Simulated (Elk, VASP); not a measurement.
The input files of a VASP run:

**INCAR**
```
! general
SYSTEM         =  SnPt
PREC           =  Accurate
ENCUT          =  300
LREAL          =  .FALSE.
LASPH          =  .TRUE.

! electronic loop
EDIFF          =  1E-6
NELM           =  100
ALGO           =  Normal
LMAXMIX        =  6

! smearing
ISMEAR         =  -1
SIGMA          =  0.1

! functional
GGA_COMPAT     =  .FALSE.

! spin
MAGMOM         =  12*0.0
LSORBIT        =  .TRUE.
LNONCOLLINEAR  =  .TRUE.

! ions
ISIF           =  2

! output
LWAVE          =  .FALSE.
LCHARG         =  .FALSE.
LORBIT         =  11
```

File KPOINTS:
```
Automatic mesh
0
Gamma
5 5 4
0 0 0
```

### POSCAR
```
SnPt
1
    4.1440700000     0.0000000000     0.0000000000
   -2.0720350000     3.5888700000     0.0000000000
    0.0000000000     0.0000000000     5.4755800000
Sn Pt
2 2
Direct
  0.6568820000   0.3277610000   0.7441410000
  0.3328290000   0.6788220000   0.2513190000
 -0.0046950000  -0.0128320000   0.4970990000
  0.0149840000   0.0062500000   0.0074400000
```

POTCAR, in this order: Sn_d Pt (LDA.64 set). Program: vasp_ncl.

Write an input for Elk that does the same calculation.

One input that does it (LDA (PW92), spin-orbit coupling in second variation, all-electron FP-LAPW, Elk's shipped species files, default APW+lo basis):
```
tasks
  0

spinorb
  .true.

rmtscf
  0.85

lmaxi
  3

nempty
  10

swidth
  0.00367493

maxscl
  100

avec
    7.8311574558   -0.0000000266    0.0000000000
   -3.9155787049    6.7819813110    0.0000000000
    0.0000000000    0.0000000000   10.3473465735

atoms
  2
  'Sn.in'
  2
  0.6568820000  0.3277610000  0.7441410000    0.0 0.0 0.0
  0.3328290000  0.6788220000  0.2513190000    0.0 0.0 0.0
  'Pt.in'
  2
  -0.0046950000  -0.0128320000  0.4970990000    0.0 0.0 0.0
  0.0149840000  0.0062500000  0.0074400000    0.0 0.0 0.0

ngridk
  5 5 4
```
Both are inputs of real runs that ended normally. What can't carry over is the choice of potentials or basis and its cut-off, and each code's defaults.

VASP also gives the stress here, which the Elk input doesn't ask for.

VASP's LDA is the Perdew-Zunger fit; the other code's may be Perdew-Wang, which differs slightly.

The structure comes from a computed database's SnPt entry; how it stands against other phases isn't given here. The cell was not relaxed at this level, atoms are displaced from their ideal sites, and it may have been scaled.
